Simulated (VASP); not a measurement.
```
MoSSe
1.0
   12.99156     0.00000     0.00000
   -6.49578    11.25102     0.00000
    0.00000     0.00000    23.75333
Mo Se S
32 32 32
Direct
  0.08333   0.16667   0.15159
  0.16667   0.08333   0.45028
  0.08333   0.41667   0.15159
  0.16667   0.33333   0.45028
  0.08333   0.66667   0.15159
  0.16667   0.58333   0.45028
  0.08333   0.91667   0.15159
  0.16667   0.83333   0.45028
  0.33333   0.16667   0.15159
  0.41667   0.08333   0.45028
  0.33333   0.41667   0.15159
  0.41667   0.33333   0.45028
  0.33333   0.66667   0.15159
  0.41667   0.58333   0.45028
  0.33333   0.91667   0.15159
  0.41667   0.83333   0.45028
  0.58333   0.16667   0.15159
  0.66667   0.08333   0.45028
  0.58333   0.41667   0.15159
  0.66667   0.33333   0.45028
  0.58333   0.66667   0.15159
  0.66667   0.58333   0.45028
  0.58333   0.91667   0.15159
  0.66667   0.83333   0.45028
  0.83333   0.16667   0.15159
  0.91667   0.08333   0.45028
  0.83333   0.41667   0.15159
  0.91667   0.33333   0.45028
  0.83333   0.66667   0.15159
  0.91667   0.58333   0.45028
  0.83333   0.91667   0.15159
  0.91667   0.83333   0.45028
  0.08333   0.16667   0.52594
  0.08333   0.16667   0.37457
  0.08333   0.41667   0.52594
  0.08333   0.41667   0.37457
  0.08333   0.66667   0.52594
  0.08333   0.66667   0.37457
  0.08333   0.91667   0.52594
  0.08333   0.91667   0.37457
  0.33333   0.16667   0.52594
  0.33333   0.16667   0.37457
  0.33333   0.41667   0.52594
  0.33333   0.41667   0.37457
  0.33333   0.66667   0.52594
  0.33333   0.66667   0.37457
  0.33333   0.91667   0.52594
  0.33333   0.91667   0.37457
  0.58333   0.16667   0.52594
  0.58333   0.16667   0.37457
  0.58333   0.41667   0.52594
  0.58333   0.41667   0.37457
  0.58333   0.66667   0.52594
  0.58333   0.66667   0.37457
  0.58333   0.91667   0.52594
  0.58333   0.91667   0.37457
  0.83333   0.16667   0.52594
  0.83333   0.16667   0.37457
  0.83333   0.41667   0.52594
  0.83333   0.41667   0.37457
  0.83333   0.66667   0.52594
  0.83333   0.66667   0.37457
  0.83333   0.91667   0.52594
  0.83333   0.91667   0.37457
  0.16667   0.08333   0.08254
  0.16667   0.08333   0.22068
  0.16667   0.33333   0.08254
  0.16667   0.33333   0.22068
  0.16667   0.58333   0.08254
  0.16667   0.58333   0.22068
  0.16667   0.83333   0.08254
  0.16667   0.83333   0.22068
  0.41667   0.08333   0.08254
  0.41667   0.08333   0.22068
  0.41667   0.33333   0.08254
  0.41667   0.33333   0.22068
  0.41667   0.58333   0.08254
  0.41667   0.58333   0.22068
  0.41667   0.83333   0.08254
  0.41667   0.83333   0.22068
  0.66667   0.08333   0.08254
  0.66667   0.08333   0.22068
  0.66667   0.33333   0.08254
  0.66667   0.33333   0.22068
  0.66667   0.58333   0.08254
  0.66667   0.58333   0.22068
  0.66667   0.83333   0.08254
  0.66667   0.83333   0.22068
  0.91667   0.08333   0.08254
  0.91667   0.08333   0.22068
  0.91667   0.33333   0.08254
  0.91667   0.33333   0.22068
  0.91667   0.58333   0.08254
  0.91667   0.58333   0.22068
  0.91667   0.83333   0.08254
  0.91667   0.83333   0.22068
```

The numbers are results of PBE GGA, VASP's PBE PAW potentials (set 64) (plane waves; VASP), not measurements. Numerical set-up: PREC = Normal, LREAL = Auto, EDIFF = 1E-5, 400 eV cut-off, 1×1×1 Γ-centred mesh, Gaussian smearing of 0.050 eV, potentials Mo Se S.

The supercell is sampled at Γ alone, which is coarse: total energies, pressure and levels can be off, energies of defects by several tenths of an eV.

The cell holds a MoS₂ layer and a MoSe₂ layer with vacuum. Its fractional coordinates are those of a cell with c = 22.18 Å, kept while c was lengthened to 23.75 Å, so the start is stretched along c. No dispersion correction is used.

Problem. The ions are relaxed at fixed cell. What does this cell relax into?

Solution. 
```
MoSSe
1.0
   12.99156     0.00000     0.00000
   -6.49578    11.25102     0.00000
    0.00000     0.00000    23.75333
Mo Se S
32 32 32
Direct
  0.08333   0.16667   0.15152
  0.16667   0.08333   0.45034
  0.08333   0.41667   0.15152
  0.16667   0.33333   0.45034
  0.08333   0.66667   0.15152
  0.16667   0.58333   0.45034
  0.08333   0.91667   0.15152
  0.16667   0.83333   0.45034
  0.33333   0.16667   0.15152
  0.41667   0.08333   0.45034
  0.33333   0.41667   0.15152
  0.41667   0.33333   0.45034
  0.33333   0.66667   0.15152
  0.41667   0.58333   0.45034
  0.33333   0.91667   0.15152
  0.41667   0.83333   0.45034
  0.58333   0.16667   0.15152
  0.66667   0.08333   0.45034
  0.58333   0.41667   0.15152
  0.66667   0.33333   0.45034
  0.58333   0.66667   0.15152
  0.66667   0.58333   0.45034
  0.58333   0.91667   0.15152
  0.66667   0.83333   0.45034
  0.83333   0.16667   0.15152
  0.91667   0.08333   0.45034
  0.83333   0.41667   0.15152
  0.91667   0.33333   0.45034
  0.83333   0.66667   0.15152
  0.91667   0.58333   0.45034
  0.83333   0.91667   0.15152
  0.91667   0.83333   0.45034
  0.08333   0.16667   0.52159
  0.08333   0.16667   0.37907
  0.08333   0.41667   0.52159
  0.08333   0.41667   0.37907
  0.08333   0.66667   0.52159
  0.08333   0.66667   0.37907
  0.08333   0.91667   0.52159
  0.08333   0.91667   0.37907
  0.33333   0.16667   0.52159
  0.33333   0.16667   0.37907
  0.33333   0.41667   0.52159
  0.33333   0.41667   0.37907
  0.33333   0.66667   0.52159
  0.33333   0.66667   0.37907
  0.33333   0.91667   0.52159
  0.33333   0.91667   0.37907
  0.58333   0.16667   0.52159
  0.58333   0.16667   0.37907
  0.58333   0.41667   0.52159
  0.58333   0.41667   0.37907
  0.58333   0.66667   0.52159
  0.58333   0.66667   0.37907
  0.58333   0.91667   0.52159
  0.58333   0.91667   0.37907
  0.83333   0.16667   0.52159
  0.83333   0.16667   0.37907
  0.83333   0.41667   0.52159
  0.83333   0.41667   0.37907
  0.83333   0.66667   0.52159
  0.83333   0.66667   0.37907
  0.83333   0.91667   0.52159
  0.83333   0.91667   0.37907
  0.16667   0.08333   0.08660
  0.16667   0.08333   0.21647
  0.16667   0.33333   0.08660
  0.16667   0.33333   0.21647
  0.16667   0.58333   0.08660
  0.16667   0.58333   0.21647
  0.16667   0.83333   0.08660
  0.16667   0.83333   0.21647
  0.41667   0.08333   0.08660
  0.41667   0.08333   0.21647
  0.41667   0.33333   0.08660
  0.41667   0.33333   0.21647
  0.41667   0.58333   0.08660
  0.41667   0.58333   0.21647
  0.41667   0.83333   0.08660
  0.41667   0.83333   0.21647
  0.66667   0.08333   0.08660
  0.66667   0.08333   0.21647
  0.66667   0.33333   0.08660
  0.66667   0.33333   0.21647
  0.66667   0.58333   0.08660
  0.66667   0.58333   0.21647
  0.66667   0.83333   0.08660
  0.66667   0.83333   0.21647
  0.91667   0.08333   0.08660
  0.91667   0.08333   0.21647
  0.91667   0.33333   0.08660
  0.91667   0.33333   0.21647
  0.91667   0.58333   0.08660
  0.91667   0.58333   0.21647
  0.91667   0.83333   0.08660
  0.91667   0.83333   0.21647
```

Problem. How much energy does the relaxation gain?

Solution. The energy (σ→0) changes by -56.7 meV/atom, in 10 ionic steps. Most of this comes from undoing the stretch of the Mo–S and Mo–Se bonds in the start, and isn't a gain over the database structure. The distance between the two Mo planes stays close to its stretched start, so the gap between the facing S and Se planes widens as the layers get thinner. Without dispersion it isn't a reliable spacing.

The cell is a supercell, built from a database entry that may be metastable or hypothetical.
